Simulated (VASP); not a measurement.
Calculation: PBEsol GGA, VASP's PBE PAW potentials (set 64) (plane waves; VASP 6.6.1).

Input for VASP

### POSCAR
```
HfO2
1
    0.0000000000     2.5100670508     2.5100670508
    2.5100670508     0.0000000000     2.5100670508
    2.5100670508     2.5100670508     0.0000000000
Hf O
1 2
Direct
  0.0000000000   0.0000000000   0.0000000000
  0.7500000000   0.7500000000   0.7500000000
  0.2500000000   0.2500000000   0.2500000000
```

**INCAR**
```
ALGO  =  Normal
EDIFF  =  1E-7
ENCUT  =  520
GGA  =  PS
ICHARG  =  11
ISMEAR  =  0
LASPH  =  .TRUE.
LCHARG  =  .FALSE.
LMAXMIX  =  6
LORBIT  =  11
LREAL  =  .FALSE.
LWAVE  =  .FALSE.
NELM  =  100
PREC  =  Accurate
SIGMA  =  0.05
SYSTEM  =  HfO2
```

### KPOINTS
```
k-points along high-symmetry lines
15
Line-mode
Reciprocal
  0.000000   0.000000   0.000000 ! GAMMA
  0.500000   0.000000   0.500000 ! X

  0.500000   0.000000   0.500000 ! X
  0.625000   0.250000   0.625000 ! U

  0.375000   0.375000   0.750000 ! K
  0.000000   0.000000   0.000000 ! GAMMA

  0.000000   0.000000   0.000000 ! GAMMA
  0.500000   0.500000   0.500000 ! L

  0.500000   0.500000   0.500000 ! L
  0.500000   0.250000   0.750000 ! W

  0.500000   0.250000   0.750000 ! W
  0.500000   0.000000   0.500000 ! X
```

POTCAR, in this order: Hf_pv O (PBE.64 set). Program: vasp_std. Read from the step before: CHGCAR.

The resulting files:

**OSZICAR**
```
       N       E                     dE             d eps       ncg     rms          rms(c)
DAV:   1     0.920191234048E+02    0.92019E+02   -0.12995E+04  2700   0.145E+03
DAV:   2    -0.275483159769E+02   -0.11957E+03   -0.11712E+03  3659   0.312E+02
DAV:   3    -0.310908365027E+02   -0.35425E+01   -0.35388E+01  3309   0.499E+01
DAV:   4    -0.311189782550E+02   -0.28142E-01   -0.28137E-01  3428   0.474E+00
DAV:   5    -0.311192585521E+02   -0.28030E-03   -0.28028E-03  3344   0.425E-01
DAV:   6    -0.311192644725E+02   -0.59203E-05   -0.59203E-05  3367   0.567E-02
DAV:   7    -0.311192646403E+02   -0.16781E-06   -0.16781E-06  3441   0.797E-03
DAV:   8    -0.311192646457E+02   -0.53788E-08   -0.53573E-08  2823   0.133E-03
   1 F= -.31119265E+02 E0= -.31119265E+02  d E =-.186055E-16
```

File OUTCAR:
```
 val. band max:        4.3886570543   @ k =   0.5000   0.0000   0.5000

 cond. band min:       8.1358887501   @ k =   0.5000   0.0000   0.5000



 k-point     1 :       0.0000    0.0000    0.0000
  band No.  band energies     occupation
      1     -25.1036      2.00000
      2     -25.1036      2.00000
      3     -25.1036      2.00000
      4     -14.4883      2.00000
      5     -11.2361      2.00000
      6      -1.1988      2.00000
      7      -1.1988      2.00000
      8      -1.1988      2.00000
      9       3.7575      2.00000
     10       3.7575      2.00000
     11       3.7575      2.00000
     12       8.2349      0.00000
     13       8.2349      0.00000
     14      10.2711      0.00000
     15      15.1853      0.00000

 k-point     2 :       0.0357    0.0000    0.0357
  band No.  band energies     occupation
      1     -25.1112      2.00000
      2     -25.1054      2.00000
      3     -25.1054      2.00000
      4     -14.4621      2.00000
      5     -11.2585      2.00000
      6      -1.1839      2.00000
      7      -1.1839      2.00000
      8      -1.1413      2.00000
      9       3.6180      2.00000
     10       3.7614      2.00000
     11       3.7614      2.00000
     12       8.2524      0.00000
     13       8.2965      0.00000
     14      10.3494      0.00000
     15      15.1292      0.00000

 k-point     3 :       0.0714    0.0000    0.0714
  band No.  band energies     occupation
      1     -25.1333      2.00000
      2     -25.1108      2.00000
      3     -25.1108      2.00000
      4     -14.3848      2.00000
      5     -11.3236      2.00000
      6      -1.1392      2.00000
      7      -1.1392      2.00000
      8      -0.9714      2.00000
      9       3.2390      2.00000
     10       3.7714      2.00000
     11       3.7714      2.00000
     12       8.3044      0.00000
     13       8.4472      0.00000
     14      10.5730      0.00000
     15      14.9135      0.00000

...
```

The density is held fixed in this step, so its total energy and stress have no physical meaning. Unless said otherwise, spin-orbit coupling is left out, though it shifts the bands of the heavy elements here.

The structure comes from a computed database's HfO2 entry (Fm-3m); how it stands against other phases isn't given here. It was relaxed first.
